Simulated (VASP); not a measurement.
A 63-atom supercell of GaAs (zinc blende) holds Se on the As site with a neighbouring Ga vacancy in charge state -2. It is relaxed twice, once without spin polarisation (0 μB) and once with the total moment held at 2 μB. Method: PBE GGA, VASP's PBE PAW potentials (set 64) (plane waves; VASP). Numerical set-up: PREC = Normal, LREAL = Auto, ISYM = 0, NELECT = 256.0, EDIFF = 1E-5, 400 eV cut-off, 1×1×1 Γ-centred mesh, Gaussian smearing of 0.050 eV, potentials Ga As Se.

The cell is charged, with a uniform compensating background. The supercell is sampled at Γ alone, which is coarse: total energies, pressure and levels can be off, energies of defects by several tenths of an eV.

Task: Which spin state lies lower, and by how much?

Result: The state with 0 μB lies lower, by 0.03 eV. The small difference doesn't mean that the defect's spin is undecided. In this charge state the vacancy's acceptor levels are full, so 2 μB takes lifting an electron across the gap into the conduction band. PBE makes the gap of GaAs far too small (0.07 eV between the highest filled and lowest empty levels here, comparable with the smearing), and so makes this excitation far too cheap.

The cell is a supercell with a defect, built from GaAs (zinc blende).
